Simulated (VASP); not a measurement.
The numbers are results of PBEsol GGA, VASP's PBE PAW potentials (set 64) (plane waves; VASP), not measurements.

The input files of a VASP run:

### POSCAR
```
ZnSnO3
1
    2.6451245510     1.5271634768     4.6746036982
   -2.6451245510     1.5271634768     4.6746036982
    0.0000000000    -3.0543269538     4.6746036982
Zn Sn O
2 2 6
Direct
  0.2670111195   0.2670111195   0.2670111195
  0.7670111195   0.7670111195   0.7670111195
  0.0009710573   0.0009710573   0.0009710573
  0.5009710573   0.5009710573   0.5009710573
  0.8943322114   0.2305939788   0.6056816330
  0.6056816330   0.8943322114   0.2305939788
  0.2305939788   0.6056816330   0.8943322114
  0.1056816330   0.7305939788   0.3943322114
  0.7305939788   0.3943322114   0.1056816330
  0.3943322114   0.1056816330   0.7305939788
```

**KPOINTS**
```
Automatic mesh
0
Gamma
6 6 6
0 0 0
```

**INCAR**
```
! general
SYSTEM   = ZnSnO3
PREC     = Accurate
ENCUT    = 520
LREAL    = F
LASPH    = T   ! aspherical one-centre terms

! electronic loop
EDIFF    = 1E-7   ! SCF stop (eV)
NELM     = 100   ! most electronic steps
ALGO     = Normal   ! blocked Davidson
LMAXMIX  = 4   ! l cut-off of mixed one-centre charges

! smearing
ISMEAR   = 0   ! Gaussian
SIGMA    = 0.01   ! width (eV)

! functional
GGA      = PS   ! PBEsol

! ions
ISIF     = 2

! output
LWAVE    = F
LCHARG   = F

! other
LCALCPOL = T
DIPOL    = 0.123 0.137 0.151
```

POTCAR, in this order: Zn Sn_d O (PBE.64 set). Program: vasp_std.

Output of the run:

**OUTCAR**
```
 ion  position               nearest neighbor table
   1  0.267  0.267  0.267-   6 1.91   7 1.91   5 1.91   3 3.20   3 3.20   3 3.20   4 3.28   4 3.36
                             4 3.36   4 3.36
   2  0.767  0.767  0.767-  10 1.91   8 1.91   9 1.91   4 3.20   4 3.20   4 3.20   3 3.28   3 3.36
                             3 3.36   3 3.36
   3  0.001  0.001  0.001-   9 2.06   8 2.06  10 2.06   7 2.09   5 2.09   6 2.09   1 3.20   1 3.20
                             1 3.20   2 3.28   2 3.36   2 3.36   2 3.36
   4  0.501  0.501  0.501-   5 2.06   7 2.06   6 2.06   8 2.09   9 2.09  10 2.09   2 3.20   2 3.20
                             2 3.20   1 3.28   1 3.36   1 3.36   1 3.36
   5  0.894  0.231  0.606-   1 1.91   4 2.06   3 2.09
   6  0.606  0.894  0.231-   1 1.91   4 2.06   3 2.09
   7  0.231  0.606  0.894-   1 1.91   4 2.06   3 2.09
   8  0.106  0.731  0.394-   2 1.91   3 2.06   4 2.09
   9  0.731  0.394  0.106-   2 1.91   3 2.06   4 2.09
  10  0.394  0.106  0.731-   2 1.91   3 2.06   4 2.09
  LATTYP: Found a trigonal (rhomboedric) cell.
 ALAT       =     5.5839799346
 COS(alpha) =     0.5512188690
 Subroutine PRICEL returns:
 Original cell was already a primitive cell.
 Subroutine GETGRP returns: Found  6 space group operations
The static configuration has the point symmetry C_3 .
 The point group associated with its full space group is C_3v.
The dynamic configuration has the point symmetry C_3 .
 Subroutine INISYM returns: Found  6 space group operations
 Subroutine IBZKPT returns following result:
 Found     32 irreducible k-points:

 Following reciprocal coordinates:
            Coordinates               Weight
  0.000000  0.000000  0.000000      1.000000
  0.166667  0.000000  0.000000      6.000000
  0.333333  0.000000  0.000000      6.000000
  0.500000  0.000000  0.000000      3.000000
  0.166667  0.166667  0.000000      6.000000
  0.333333  0.166667  0.000000     12.000000
  0.500000  0.166667  0.000000     12.000000
 -0.333333  0.166667 -0.000000     12.000000
 -0.166667  0.166667  0.000000      6.000000
  0.333333  0.333333  0.000000      6.000000
...
```

**OSZICAR**
```
       N       E                     dE             d eps       ncg     rms          rms(c)
DAV:   1     0.120766412724E+04    0.12077E+04   -0.41726E+04  3500   0.262E+03
DAV:   2     0.176670427967E+03   -0.10310E+04   -0.99575E+03  3432   0.717E+02
DAV:   3    -0.492010909168E+02   -0.22587E+03   -0.21999E+03  3592   0.269E+02
DAV:   4    -0.664938283884E+02   -0.17293E+02   -0.17080E+02  4072   0.804E+01
DAV:   5    -0.669965957427E+02   -0.50277E+00   -0.50083E+00  3984   0.143E+01    0.206E+01
DAV:   6    -0.579782249443E+02    0.90184E+01   -0.27371E+01  5876   0.958E+01    0.104E+01
DAV:   7    -0.588411806378E+02   -0.86296E+00   -0.11272E+01  3572   0.172E+01    0.708E+00
DAV:   8    -0.588360566394E+02    0.51240E-02   -0.31711E+00  5120   0.147E+01    0.315E+00
DAV:   9    -0.586272668101E+02    0.20879E+00   -0.71799E-01  6056   0.127E+01    0.803E-01
DAV:  10    -0.586316077525E+02   -0.43409E-02   -0.16403E-01  4648   0.309E+00    0.216E-01
DAV:  11    -0.586320840816E+02   -0.47633E-03   -0.88169E-03  4548   0.155E+00    0.161E-01
DAV:  12    -0.586317430451E+02    0.34104E-03   -0.17287E-03  4416   0.458E-01    0.375E-02
DAV:  13    -0.586317746226E+02   -0.31577E-04   -0.38695E-04  3756   0.137E-01    0.117E-02
DAV:  14    -0.586317749360E+02   -0.31347E-06   -0.17479E-05  4484   0.507E-02    0.121E-02
DAV:  15    -0.586317746461E+02    0.28993E-06   -0.10275E-05  4684   0.743E-02    0.454E-03
DAV:  16    -0.586317746852E+02   -0.39074E-07   -0.20110E-06  4656   0.221E-02    0.193E-03
DAV:  17    -0.586317746691E+02    0.16084E-07   -0.20617E-07  2520   0.899E-03
   1 F= -.58631775E+02 E0= -.58631775E+02  d E =-.716414E-15
```

File OUTCAR:
```
------------------------ aborting loop because EDIFF is reached ----------------------------------------
  FORCE on cell =-STRESS in cart. coord.  units (eV):
  Direction    XX          YY          ZZ          XY          YZ          ZX
  --------------------------------------------------------------------------------------
  Total        1.9783682      1.9783684      0.2055624     -0.0000000     -0.0000000      0.0000000
  in kB       27.9762816     27.9762854      2.9068758     -0.0000000     -0.0000000      0.0000000
  external PRESSURE =      19.6198143 kB  Pullay stress =       0.0000000 kB
  volume of cell :      113.30
      direct lattice vectors                 reciprocal lattice vectors
     2.645124551  1.527163477  4.674603698     0.189027016  0.109134791  0.071307293
    -2.645124551  1.527163477  4.674603698    -0.189027016  0.109134791  0.071307293
     0.000000000 -3.054326954  4.674603698     0.000000000 -0.218269582  0.071307293
 POSITION                                       TOTAL-FORCE (eV/Angst)
 -----------------------------------------------------------------------------------
      0.00000     -0.00000      3.74451         0.000000     -0.000000      0.271097
      0.00000     -0.00000     10.75642         0.000000     -0.000000      0.271097
      0.00000     -0.00000      0.01362         0.000000      0.000000     -0.046736
      0.00000     -0.00000      7.02552         0.000000      0.000000     -0.046736
      1.75567     -0.13200      8.08991        -0.067500     -0.305803     -0.074787
     -0.76352      1.58646      8.08991         0.298583      0.094445     -0.074787
     -0.99215     -1.45445      8.08991        -0.231084      0.211358     -0.074787
     -1.65297      0.07271      5.75260         0.231084      0.211358     -0.074787
      0.88945      1.39516      5.75260         0.067500     -0.305803     -0.074787
      0.76352     -1.46787      5.75260        -0.298583      0.094445     -0.074787
 -----------------------------------------------------------------------------------
    total drift:                                0.000000     -0.000002     -0.000109
  FREE ENERGIE OF THE ION-ELECTRON SYSTEM (eV)
  ---------------------------------------------------
  free  energy   TOTEN  =       -58.6317746691 eV

  energy  without entropy=      -58.6317746691  energy(sigma->0) =      -58.63177467

            Ionic dipole moment: p[ion]=(     3.25879     5.64440    16.08181 ) |e| Angst

 Total electronic dipole moment: p[elc]=(     0.00000    -0.00000    13.12890 ) |e| Angst
```
(Selected blocks of OUTCAR.)

The structure comes from a computed database's ZnSnO3 entry (R3c); how it stands against other phases isn't given here. It was relaxed first.
